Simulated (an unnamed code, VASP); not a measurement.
# GaP (GaP(110)) in two plane-wave programs, part 2 of 3

Aim: how closely do two programs agree when they are given the same cell, functional and k mesh?  The structure shown is the end of the VASP relaxation below.

VASP 6.6.1 and the unnamed code.

So far: Set-up; VASP: relaxation, PBE.

### Step 3. The unnamed code: single point, PBE

Level of this step: the unnamed code beside VASP: Kohn-Sham DFT, plane waves, PBE (unnamed code).

The unnamed code runs on its default PAW (the set named soft_2) files.

The same cell, functional, mesh and smearing now go to the unnamed code, which takes its cutoff from its data sets.

File input.yaml:

```yaml
crystal:
  lattice:
    - [3.95219412, 0.0, 0.0]
    - [0.0, 5.58924652, 0.0]
    - [0.0, 0.0, 31.57678055]
  atoms:
    - { symbol: Ga, position: [0.0, 0.05999114, 0.26713359] }
    - { symbol: Ga, position: [0.5, 0.48749172, 0.31222915] }
    - { symbol: Ga, position: [0.0, 0.99220154, 0.37732475] }
    - { symbol: Ga, position: [0.5, 0.489944, 0.4380666] }
    - { symbol: Ga, position: [0.0, 0.99108035, 0.5] }
    - { symbol: Ga, position: [0.5, 0.489944, 0.5619334] }
    - { symbol: Ga, position: [0.0, 0.99220154, 0.62267525] }
    - { symbol: Ga, position: [0.5, 0.48749172, 0.68777085] }
    - { symbol: Ga, position: [0.0, 0.05999114, 0.73286641] }
    - { symbol: P, position: [0.0, 0.73585508, 0.31529856] }
    - { symbol: P, position: [0.5, 0.264126, 0.24709649] }
    - { symbol: P, position: [0.0, 0.73798793, 0.43855429] }
    - { symbol: P, position: [0.5, 0.24227786, 0.37590333] }
    - { symbol: P, position: [0.0, 0.73798793, 0.56144571] }
    - { symbol: P, position: [0.5, 0.23916913, 0.5] }
    - { symbol: P, position: [0.0, 0.73585508, 0.68470144] }
    - { symbol: P, position: [0.5, 0.24227786, 0.62409667] }
    - { symbol: P, position: [0.5, 0.264126, 0.75290351] }
hamiltonian:
  xc: pbe
  pseudopotentials: { kind: paw }
kpoints:
  mp_grid: { grid: [6, 5, 1] }
scf:
  occupations: { method: gaussian, width: 0.03 }
  n_extra_bands: 8
efield:
  axis: 3
  dipole_correction: true
  ramp_width: 0.04
output:
  forces: true
  eigenvalues: true
```

The run is started by

```console
$ dft run input.yaml --threads 8 --pin off --max-ram 18432MiB --backend cpu --events-out ev --progress --plain --runs-dir out
```

Numbers of over 12 decimals in the logs are rounded to 6 here.

The log of the run:

```text
scf.n_extra_bands = 8 over 81 filled bands (N_el = 162.0): the run solves 89 bands
Engine: dft, aarch64-unknown-linux-gnu
Pseudopotentials: kind: paw
Pseudopotential: Ga, paw, valence charge 13, recommended cutoff 420 eV (normal), Ga.paw
Pseudopotential: P, paw, valence charge 5, recommended cutoff 420 eV (normal), P.paw
Functional definition: PBE
  parameter kappa = 0.804
  parameter beta = 0.066725
  exchange = pbe_x(kappa = kappa, mu = beta*pi^2/3)
  correlation = pbe_c(beta = beta)
Crystal: 18 atoms, lattice volume = 697.524 Å³
Basis set: ecut = 420 eV, 13707 PW (Γ), exchange–correlation on 54×80×432 points (8 copies of the dense FFT grid, shifted against one another)
Bands: 89, of which v1, the nominal top of the filled ones, is band 81 counted from 1 (80 counted from 0)
Symmetry: 2 space group operations
k-points: 12 of 30 (time reversal used)
Non-local potential: Ga, projectors of the file, l = 0: 2, l = 1: 2, l = 2: 3, l = 3: 1
Non-local potential: P, projectors of the file, l = 0: 2, l = 1: 2, l = 2: 2
PAW form: soft (Blöchl's): semilocal exchange-correlation on the pseudo side does not see the compensation charge
PAW one-centre angular grid: Ga, 590 points (default); XC on 64 Gauss nodes
PAW one-centre angular grid: P, 110 points (default); XC on 64 Gauss nodes
Initial density: superposition of atomic densities (neutral atoms: chi_scale 0, normalization atom), corrected by the library's trained network
Initial wavefunctions: pseudopotential atomic-orbital guess
Functional: x = pbe(κ = 0.804, μ = 0.219515), c = pbe(β = 0.066725)
SCF iter   1: F=—  HF=-40853.887626 eV  |F-HF|=—  |Δ(HF+E_count)|=         —  Δρ=1.65e-3  dr2=9.38e-2  ethr=1.77e-3  p=0.000 e·Å  D=4.32e-14 V/Å  ΔV_dip=-0.00 eV  dr2_dipole=5.50e-8  V_vac-E_F(+/−)=4.70/4.70 eV  ⟨swp⟩=8.8  Hψ=5044  notcnv=0
efield: sawtooth ramp at fractional position 0.9800 (placed from the atoms, in the widest stretch of the axis that holds none; the zero of the levels goes with the place), width 0.0400; the density the first Hamiltonian is built on has a dipole p = 0.000 e·Å; the dipole correction subtracts the counter field D = 4.32e-14 V/Å, which shifts the + side's vacuum level by -0.00 eV against the − side's; the planar-averaged density in the ramp window peaks in size at 8.6e-6 e/Å³
preconditioner: auto → Resta (q_TF=auto, 2.139 Å⁻¹)  ε∞=3.0  [insulator: Δε(μ)=1.150 eV  Ē_g=12.599 eV  σ=0.030 eV  W_gap=1.00  n_scr=124 (ndim 8)  ℏωp=17.9 eV  f_vac=0.424  D(μ)=0.00/eV (n_scr^D=0)  ε∞_Penn≈3.0  vacuum switching on, ρ_ref=1.2e-2 e/Å³]
SCF iter   2: F=—  HF=-40853.870106 eV  |F-HF|=—  |Δ(HF+E_count)|=   1.75e-2  Δρ=1.06e-3  dr2=4.54e-2  ethr=5.79e-5  p=-0.000 e·Å  D=-2.98e-5 V/Å  ΔV_dip=0.00 eV  dr2_dipole=1.84e-7  V_vac-E_F(+/−)=4.91/4.91 eV  ⟨swp⟩=3.6  Hψ=2437  notcnv=0  defer=21
SCF iter   3: F=—  HF=-40853.865666 eV  |F-HF|=—  |Δ(HF+E_count)|=   4.44e-3  Δρ=5.93e-4  dr2=3.03e-3  ethr=2.80e-5  p=0.000 e·Å  D=2.56e-6 V/Å  ΔV_dip=-0.00 eV  dr2_dipole=2.97e-9  V_vac-E_F(+/−)=4.80/4.80 eV  ⟨swp⟩=2.3  Hψ=1319  notcnv=0  defer=21
SCF iter   4: F=—  HF=-40853.867015 eV  |F-HF|=—  |Δ(HF+E_count)|=   1.35e-3  Δρ=2.85e-4  dr2=1.23e-3  ethr=1.87e-6  p=-0.000 e·Å  D=-1.92e-5 V/Å  ΔV_dip=0.00 eV  dr2_dipole=9.20e-8  V_vac-E_F(+/−)=4.78/4.78 eV  ⟨swp⟩=2.2  Hψ=2041  notcnv=0  defer=21
SCF iter   5: F=—  HF=-40853.866736 eV  |F-HF|=—  |Δ(HF+E_count)|=   2.79e-4  Δρ=1.03e-4  dr2=1.05e-4  ethr=7.60e-7  p=0.000 e·Å  D=9.46e-6 V/Å  ΔV_dip=-0.00 eV  dr2_dipole=2.34e-8  V_vac-E_F(+/−)=4.77/4.77 eV  ⟨swp⟩=2.0  Hψ=1923  notcnv=0  defer=21
SCF iter   6: F=—  HF=-40853.866772 eV  |F-HF|=—  |Δ(HF+E_count)|=   3.59e-5  Δρ=2.73e-5  dr2=1.49e-5  ethr=6.48e-8  p=-0.000 e·Å  D=-3.02e-5 V/Å  ΔV_dip=0.00 eV  dr2_dipole=2.32e-7  V_vac-E_F(+/−)=4.77/4.77 eV  ⟨swp⟩=2.7  Hψ=2050  notcnv=0  defer=21
SCF iter   7: F=—  HF=-40853.866958 eV  |F-HF|=—  |Δ(HF+E_count)|=   1.86e-4  Δρ=1.69e-5  dr2=3.52e-6  ethr=9.19e-9  p=0.000 e·Å  D=6.21e-5 V/Å  ΔV_dip=-0.00 eV  dr2_dipole=9.55e-7  V_vac-E_F(+/−)=4.77/4.77 eV  ⟨swp⟩=2.2  Hψ=2043  notcnv=0  defer=21
SCF iter   8: F=—  HF=-40853.866958 eV  |F-HF|=—  |Δ(HF+E_count)|=   2.66e-8  Δρ=5.12e-6  dr2=6.25e-7  ethr=2.17e-9  p=-0.000 e·Å  D=-4.38e-5 V/Å  ΔV_dip=0.00 eV  dr2_dipole=4.90e-7  V_vac-E_F(+/−)=4.77/4.77 eV  ⟨swp⟩=2.1  Hψ=2020  notcnv=0  defer=21
SCF iter   9: F=—  HF=-40853.866958 eV  |F-HF|=—  |Δ(HF+E_count)|=   1.82e-7  Δρ=3.15e-6  dr2=1.63e-7  ethr=3.86e-10  p=0.000 e·Å  D=2.20e-5 V/Å  ΔV_dip=-0.00 eV  dr2_dipole=1.15e-7  V_vac-E_F(+/−)=4.77/4.77 eV  ⟨swp⟩=3.6  Hψ=2037  notcnv=0  defer=21
SCF iter  10: F=-40853.866958 eV  HF=-40853.866958 eV  |F-HF|=5.07e-9  |Δ(HF+E_count)|=   2.45e-8  Δρ=1.45e-6  dr2=2.32e-8  ethr=6.17e-11  p=0.000 e·Å  D=6.78e-6 V/Å  ΔV_dip=-0.00 eV  dr2_dipole=1.07e-8  V_vac-E_F(+/−)=4.77/4.77 eV  ⟨swp⟩=11.6  Hψ=5210  notcnv=0
SCF 1 converged in 10 iterations: F = -40853.866958 eV  dr2 = 2.32e-8
  greatest PAW one-centre occupation: 0.995 electrons in one spin orbital (limit 2), on the Ga atom at site 8 (counted from 0), in its partial waves of l = 2
SCF converged after 10 iterations
Free energy (F): -40853.866958 eV
Harris-Foulkes:  -40853.866958 eV  (|F-HF|=5.07e-9)
Internal energy: -40853.866958 eV  (E = F + TS)
E sigma→0 (E₀):  -40853.866958 eV
Fermi energy:    1.705198 eV
Dipole field:    D = -0.000068 V/Å  (p = -0.000261 e·Å, saw-weighted, corrected)
Work function:   Φ+ = 4.7708 eV   Φ− = 4.7687 eV
Levels:          The Fermi level and band energies are counted from a zero that moves with the ramp; work functions are not
--- Per-component energies (eV) ---
  E_band       = -1456.917897
  E_kinetic    = 1655.240068
  E_local      = -137226.267138  (includes V_loc(G=0)·N_el)
  E_nonlocal   = 4127.570016
  E_hartree    = 67407.529096
  E_xc         = -1166.026329
  E_vxc        = -1056.243831  (∫ρ·V_xc dr)
  E_paw        = -23025.508193  (= ΣΔE_a)
  E_vpaw       = -3772.274694  (= ΣTr[D̂ρ^β])
  E_aug_tail   = -0.001023  (compensation charges beyond the density's cutoff)
  E_efield     = 0.000000  (sawtooth field / dipole correction)
  E_vefield    = 0.000000  (∫n·V_field dr)
  E_ewald      = 47373.596545
  E_smearing   = -0.000000  (= −TS)
  E_closure    = -0.000000  (closes the sum)
  Σ components = -40853.866958   (vs F -40853.866958, Δ=0.00e0)
--- Forces (eV/Å), atoms counted from 1 ---
  atom   1  Ga     0.00000000     0.00058725     0.01235185
  atom   2  Ga     0.00000000     0.04247103     0.03502804
  atom   3  Ga    -0.00000000    -0.02100181     0.00678648
  atom   4  Ga    -0.00000000    -0.00578624    -0.01053239
  atom   5  Ga    -0.00000000    -0.00583987    -0.00002963
  atom   6  Ga     0.00000000    -0.00578861     0.01047483
  atom   7  Ga    -0.00000000    -0.02100667    -0.00683649
  atom   8  Ga    -0.00000000     0.04246024    -0.03506774
  atom   9  Ga    -0.00000000     0.00056179    -0.01236149
  atom  10  P     -0.00000000     0.02652495    -0.00743130
  atom  11  P      0.00000000    -0.05362093     0.11613393
  atom  12  P      0.00000000     0.03812885    -0.01069807
  atom  13  P     -0.00000000    -0.02666658     0.01488892
  atom  14  P      0.00000000     0.03812907     0.01076608
  atom  15  P      0.00000000     0.00461945     0.00003596
  atom  16  P     -0.00000000     0.02653354     0.00748524
  atom  17  P     -0.00000000    -0.02666371    -0.01482048
  atom  18  P     -0.00000000    -0.05362879    -0.11611684
  max |Σ_I F_I| component: 5.69e-5 eV/Å
--- Band table (eV; the first three rows and the last of 12) ---
  k-point 0: bands = [... 77 lower, 0.9529, 0.9751, 1.0063, 1.0947, 2.6183, 2.8744, 2.9416, 3.1960, ... 4 higher]
  k-point 1: bands = [... 77 lower, 0.7045, 0.7161, 0.7627, 0.9003, 2.8703, 3.0009, 3.1247, 3.1595, ... 4 higher]
  k-point 2: bands = [... 77 lower, 0.1834, 0.2138, 0.4644, 0.5325, 2.6246, 2.7123, 2.9726, 3.0522, ... 4 higher]
  k-point 11: bands = [... 77 lower, -0.1538, 0.0162, 0.4186, 0.5636, 2.6667, 2.9776, 3.3284, 3.8128, ... 4 higher]
```

Elapsed: 32 s, on 8 threads of Arm Neoverse N1, shared host; peak memory 2.6 GiB.

In the SCF lines HF is the Harris–Foulkes energy and dr2 the Hartree energy of the density residual, in eV; the loop may stop once dr2 is under the threshold and the program's other checks hold. Hψ counts applications of the Hamiltonian.

### Step 4. Comparison

Known differences besides the PAW data sets themselves: the data sets hold 162 valence electrons in the unnamed code (default PAW (the set named soft_2) files) and 72 in VASP; the cutoff is 420 eV in the unnamed code and 320 eV in VASP (PREC = Normal, projectors in real space); VASP leaves aspherical gradient terms in its spheres out (LASPH is not set), the unnamed code keeps them. Total energies have different zeros and are not compared.

The two programs side by side:

```csv
quantity,unnamed code,VASP,difference
gap on the k mesh (eV),1.221,1.237,-0.016
```

At this near-relaxed geometry the largest component of a force difference is 108 meV/Å.

### Step 5. Further runs

The difference is large enough to ask for its cause, so further runs change the set-up of one program at a time, as the table lists.

| run | r.m.s. force difference (meV/Å) |
| --- | --- |
| as above | 25 |
| norm-conserving potentials (cutoff 1088 eV) | 23 |

The further unnamed-code run took 2.1 min on 8 threads of Arm Neoverse N1, shared host.

### Step 6. The unnamed code: band structure, PBE

The same path points are solved in both programs, so levels can be compared one by one.

File input.yaml:

```yaml
crystal:
  lattice:
    - [3.9521941169, 0.0, 0.0]
    - [0.0, 5.5892465213, 0.0]
    - [0.0, 0.0, 31.5767805504]
  atoms:
    - { symbol: Ga, position: [0.0, 0.0599911368, 0.2671335911] }
    - { symbol: Ga, position: [0.5, 0.4874917172, 0.312229153] }
    - { symbol: Ga, position: [0.0, 0.9922015368, 0.3773247457] }
    - { symbol: Ga, position: [0.5, 0.4899439956, 0.4380666032] }
    - { symbol: Ga, position: [0.0, 0.9910803453, 0.5] }
    - { symbol: Ga, position: [0.5, 0.4899439956, 0.5619333968] }
    - { symbol: Ga, position: [0.0, 0.9922015368, 0.6226752543] }
    - { symbol: Ga, position: [0.5, 0.4874917172, 0.687770847] }
    - { symbol: Ga, position: [0.0, 0.0599911368, 0.7328664089] }
    - { symbol: P, position: [0.0, 0.7358550812, 0.315298564] }
    - { symbol: P, position: [0.5, 0.2641260045, 0.247096485] }
    - { symbol: P, position: [0.0, 0.7379879315, 0.4385542905] }
    - { symbol: P, position: [0.5, 0.2422778611, 0.3759033338] }
    - { symbol: P, position: [0.0, 0.7379879315, 0.5614457095] }
    - { symbol: P, position: [0.5, 0.2391691252, 0.5] }
    - { symbol: P, position: [0.0, 0.7358550812, 0.684701436] }
    - { symbol: P, position: [0.5, 0.2422778611, 0.6240966662] }
    - { symbol: P, position: [0.5, 0.2641260045, 0.752903515] }
hamiltonian:
  xc: pbe
  pseudopotentials: { kind: paw }
kpoints:
  mp_grid: { grid: [6, 5, 1] }
  band_path:
    path:
      - [0.0, 0.0, 0.0]
      - [0.07692, 0.0, 0.0]
      - [0.15385, 0.0, 0.0]
      - [0.26923, 0.0, 0.0]
      - [0.34615, 0.0, 0.0]
      - [0.42308, 0.0, 0.0]
      - [0.5, 0.0, 0.0]
      - [0.5, 0.07692, 0.0]
      - [0.5, 0.19231, 0.0]
      - [0.5, 0.26923, 0.0]
      - [0.5, 0.34615, 0.0]
      - [0.5, 0.46154, 0.0]
      - [0.5, 0.5, 0.0]
      - [0.42308, 0.5, 0.0]
      - [0.30769, 0.5, 0.0]
      - [0.23077, 0.5, 0.0]
      - [0.11538, 0.5, 0.0]
      - [0.03846, 0.5, 0.0]
      - [0.0, 0.5, 0.0]
      - [0.0, 0.38462, 0.0]
      - [0.0, 0.30769, 0.0]
      - [0.0, 0.23077, 0.0]
      - [0.0, 0.11538, 0.0]
      - [0.0, 0.03846, 0.0]
      - [0.03846, 0.03846, 0.0]
      - [0.11538, 0.11538, 0.0]
      - [0.19231, 0.19231, 0.0]
      - [0.30769, 0.30769, 0.0]
      - [0.38462, 0.38462, 0.0]
      - [0.5, 0.5, 0.0]
    npoints: 1
scf:
  occupations: { method: gaussian, width: 0.03 }
  n_extra_bands: 15
efield:
  axis: 3
  dipole_correction: true
  ramp_width: 0.04
output:
  forces: true
  eigenvalues: true
```

The log of the run:

```text
[...]
Crystal: 18 atoms, lattice volume = 697.524 Å³
Basis set: ecut = 420 eV, 13707 PW (Γ), exchange–correlation on 54×80×432 points (8 copies of the dense FFT grid, shifted against one another)
Bands: 96, of which v1, the nominal top of the filled ones, is band 81 counted from 1 (80 counted from 0)
Symmetry: 2 space group operations
[...]
k-point 0: bands = [... 77 lower, 0.9529, 0.9751, 1.0063, 1.0947, 2.6183, 2.8744, 2.9416, 3.1960, ... 11 higher]
  k-point 1: bands = [... 77 lower, 0.7045, 0.7161, 0.7627, 0.9003, 2.8703, 3.0009, 3.1247, 3.1595, ... 11 higher]
  k-point 2: bands = [... 77 lower, 0.1834, 0.2138, 0.4644, 0.5325, 2.6246, 2.7123, 2.9726, 3.0522, ... 11 higher]
  k-point 11: bands = [... 77 lower, -0.1538, 0.0162, 0.4186, 0.5636, 2.6667, 2.9776, 3.3284, 3.8128, ... 11 higher]
[key lines of the parts left out:]
SCF converged after 10 iterations
Free energy (F): -40853.866958 eV
Fermi energy:    1.705203 eV
Dipole field:    D = -0.000023 V/Å  (p = -0.000088 e·Å, saw-weighted, corrected)
Work function:   Φ+ = 4.7701 eV   Φ− = 4.7694 eV
```

Wall time 67 s (8 threads); peak memory 3.6 GiB.

[end of part 2 of 3]

[Lines on the potential files, build, host, timing and source positions are cut from VASP's logs without a mark.]

[Logs are printed without paths, hosts, clocks, repeated set-up lines and the standing remarks that a program may print on its own settings, such as how far it seeks lower states.]

[Hosts, paths, dates, database ids (printed as entryN), source tags and the programs' standing remarks are cut or masked in the printed files.]
